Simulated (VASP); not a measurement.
Cost and result of VASP (PAW) for the bulk modulus of LiBr (rock salt). Static lattice, third-order Birch-Murnaghan fit over five volumes. The cost counts the five points of the equation of state, each on the mesh and cut-off of its row, so the ratios hold those differences too. With PBE it took about 40 core-seconds. Times come from single runs on busy shared machines, so they are rough: good to a factor of about 2.

```tsv
level	k-mesh	cut-off (eV)	bulk modulus (GPa)	cost over PBE
LDA	9×9×9	520	33.3	within a factor of 2
PBE-D3 (zero damping)	8×8×8	520	29.4	within a factor of 2
PW91	8×8×8	520	26.1	within a factor of 2
PBEsol	8×8×8	520	28.8	within a factor of 2
revPBE	8×8×8	520	22.1	within a factor of 2
PBE	8×8×8	520	25.8	reference
vdW-DF-cx	8×8×8	520	28.8	about 3 times
optB86b-vdW	8×8×8	520	28.4	about 3 times
vdW-DF2	8×8×8	520	___	___
```

Fill in the missing entries.

- vdW-DF2, bulk modulus (GPa): 25.9
- vdW-DF2, cost over PBE: about 4 times

Left out are levels that failed, ran on another kind of processor or have no fit band path; at most nine are shown.

The compound is LiBr in the rock salt structure.
